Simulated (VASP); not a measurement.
Input of a VASP 6.6.1 run:

File INCAR:

```
SYSTEM = AlCl3
ALGO = Normal
EDIFF = 1E-7
ENCUT = 400
GGA = PE
ISIF = 2
ISMEAR = 0
ISYM = 0
LASPH = .True.
LCHARG = .False.
LREAL = .False.
LWAVE = .False.
NELM = 80
PREC = Accurate
SIGMA = 0.01
```

File KPOINTS:

```
k-points
0
Gamma
  1 1 1
  0 0 0
```

POSCAR

```
AlCl3                                   
1.0
   13.5921454378      0.0000000000      0.0000000000
    0.0000000000     14.0921454378      0.0000000000
    0.0000000000      0.0000000000     14.5921454378
  Al              Cl            
     1     3
Selective dynamics
Direct
     0.5000029314999992    0.5035457477000023    0.5000010721999999   F   F   F
     0.4080727620527164    0.4297997162867225    0.5886259253939130   T   T   T
     0.5326470049232225    0.4477801712194430    0.3718058070413210   T   T   T
     0.5592762996596191    0.6330650595797384    0.5395678843509024   T   T   T
```

Potentials or basis: VASP PAW PBE potentials, release 64 (Al, Cl).

Launch:

```console
$ cat potpaw_PBE.64/Al/POTCAR potpaw_PBE.64/Cl/POTCAR > POTCAR
$ mpirun -np 1 vasp_gam > vasp.out
```

Q: What does it give for the gap between the frontier levels?

A: 5.65 eV.

Q: Estimate the largest force.

A: 0.051 eV/Å.

Forces in eV/Å, atoms in the order of the input:
```
Al   0.000  0.000  0.000
Cl  -0.031 -0.026  0.032
Cl   0.011 -0.019 -0.046
Cl   0.020  0.045  0.014
```

Timing: the PBE single point behind this (4 atoms in its input) took 2.6 min (wall time) on one MPI rank of AMD EPYC 7R13 (Zen 3). The host was shared with other jobs, which can slow a run.
